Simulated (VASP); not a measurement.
Computed with PBE GGA, VASP's PBE PAW potentials (set 64) (plane waves; VASP 6.6.1).

The input files of a VASP run:

**POSCAR**
```
Pd(100) slab
1.0
  2.7882083665   0.0000000000   0.0000000000
  0.0000000000   2.7882083665   0.0000000000
  0.0000000000   0.0000000000  30.9773335631
Pd
8
direct
  0.0000000000   0.5000000000   0.2779950449
  0.5000000000   0.0000000000   0.3408073676
  0.0000000000   0.5000000000   0.4042275649
  0.5000000000   0.0000000000   0.4681380278
  0.0000000000   0.5000000000   0.5318619722
  0.5000000000   0.0000000000   0.5957724351
  0.0000000000   0.5000000000   0.6591926324
  0.5000000000   0.0000000000   0.7220049551
```

**KPOINTS**
```
Automatic mesh
0
Gamma
10 10 1
0 0 0
```

**INCAR**
```
SYSTEM = Pd(100) slab
PREC = Normal; ENCUT = 400; LREAL = F
LASPH = T
EDIFF = 1E-6; NELM = 100; NELMIN = 4
ALGO = Normal; LMAXMIX = 4
ISMEAR = 1; SIGMA = 0.1
GGA = PE
LWAVE = F; LCHARG = F; LORBIT = 11
LVHAR = T
DIPOL = 0.5 0.5 0.5
LDIPOL = T; IDIPOL = 3
```

POTCAR, in this order: Pd (PBE.64 set). Program: vasp_std. Read from the step before: WAVECAR.

The run wrote:

File OUTCAR:
```
 ion  position               nearest neighbor table
   1  0.000  0.500  0.278-   2 2.77   2 2.77   2 2.77   2 2.77
   2  0.500  0.000  0.341-   1 2.77   1 2.77   1 2.77   1 2.77   3 2.78   3 2.78   3 2.78   3 2.78
  LATTYP: Found a simple tetragonal cell.
 ALAT       =     2.7882083665
 C/A-ratio  =    11.1101214440
 Subroutine PRICEL returns:
 Original cell was already a primitive cell.
 Subroutine GETGRP returns: Found 16 space group operations
The static configuration has the point symmetry D_2d.
 The point group associated with its full space group is D_4h.
The dynamic configuration has the point symmetry D_2d.
 Subroutine INISYM returns: Found 16 space group operations
 Subroutine IBZKPT returns following result:
 Found     21 irreducible k-points:

 Following reciprocal coordinates:
            Coordinates               Weight
  0.000000  0.000000  0.000000      1.000000
  0.100000  0.000000  0.000000      4.000000
  0.200000  0.000000  0.000000      4.000000
  0.300000  0.000000  0.000000      4.000000
  0.400000  0.000000  0.000000      4.000000
  0.500000  0.000000  0.000000      2.000000
  0.100000  0.100000  0.000000      4.000000
...
```

### OSZICAR
```
       N       E                     dE             d eps       ncg     rms          rms(c)
DAV:   1    -0.402802781166E+02   -0.40280E+02   -0.44611E-03  2688   0.347E-01    0.402E-01
DAV:   2    -0.405558578556E+02   -0.27558E+00   -0.13547E+00  2792   0.557E+00    0.598E+00
DAV:   3    -0.402773057090E+02    0.27855E+00   -0.11431E+00  2888   0.516E+00    0.137E-01
DAV:   4    -0.402792325215E+02   -0.19268E-02   -0.57670E-03  2176   0.457E-01    0.178E-01
DAV:   5    -0.402790816922E+02    0.15083E-03   -0.10318E-03  2096   0.280E-01    0.452E-02
DAV:   6    -0.402790794220E+02    0.22701E-05   -0.14176E-04  2192   0.784E-02    0.260E-02
DAV:   7    -0.402790779357E+02    0.14863E-05   -0.26467E-05  2200   0.424E-02    0.156E-02
DAV:   8    -0.402790775503E+02    0.38534E-06   -0.15673E-05  1544   0.232E-02    0.127E-02
DAV:   9    -0.402790779743E+02   -0.42399E-06   -0.12868E-06  1144   0.692E-03
   1 F= -.40279078E+02 E0= -.40278344E+02  d E =-.220230E-02
```

**OUTCAR**
```
------------------------ aborting loop because EDIFF is reached ----------------------------------------
  FORCE on cell =-STRESS in cart. coord.  units (eV):
  Direction    XX          YY          ZZ          XY          YZ          ZX
  --------------------------------------------------------------------------------------
  Total       -2.7478815     -2.7478815     -0.8378154      0.0000000     -0.0000000      0.0000000
  in kB      -18.2815957    -18.2815957     -5.5739673      0.0000000     -0.0000000      0.0000000
  external PRESSURE =     -14.0457196 kB  Pullay stress =       0.0000000 kB
  volume of cell :      240.82
      direct lattice vectors                 reciprocal lattice vectors
     2.788208367  0.000000000  0.000000000     0.358653253  0.000000000  0.000000000
     0.000000000  2.788208367  0.000000000     0.000000000  0.358653253  0.000000000
     0.000000000  0.000000000 30.977333563     0.000000000  0.000000000  0.032281668
 POSITION                                       TOTAL-FORCE (eV/Angst)
 -----------------------------------------------------------------------------------
      0.00000      1.39410      8.61155         0.000000     -0.000000      0.009406
      1.39410      0.00000     10.55730        -0.000000     -0.000000      0.009623
      0.00000      1.39410     12.52189         0.000000      0.000000      0.028094
      1.39410      0.00000     14.50167         0.000000     -0.000000      0.008839
      0.00000      1.39410     16.47567        -0.000000     -0.000000     -0.008839
      1.39410      0.00000     18.45544         0.000000     -0.000000     -0.028094
      0.00000      1.39410     20.42003         0.000000     -0.000000     -0.009623
      1.39410      0.00000     22.36579         0.000000     -0.000000     -0.009406
 -----------------------------------------------------------------------------------
    total drift:                                0.000000      0.000000      0.000000
  FREE ENERGIE OF THE ION-ELECTRON SYSTEM (eV)
  ---------------------------------------------------
  free  energy   TOTEN  =       -40.2790779743 eV

  energy  without entropy=      -40.2768756700  energy(sigma->0) =      -40.27834387

 total charge

# of ion       s       p       d       tot
------------------------------------------
    1        0.432   0.285   8.516   9.233
    2        0.468   0.444   8.450   9.362
    3        0.470   0.437   8.455   9.362
    4        0.469   0.433   8.457   9.359
    5        0.469   0.433   8.457   9.359
    6        0.470   0.437   8.455   9.362
    7        0.468   0.444   8.450   9.362
    8        0.432   0.285   8.516   9.233
--------------------------------------------------
tot          3.677   3.199  67.754  74.630
```
(Selected blocks of OUTCAR.)

The cell is a thin slab with vacuum, built from Pd (fcc): (100) face.
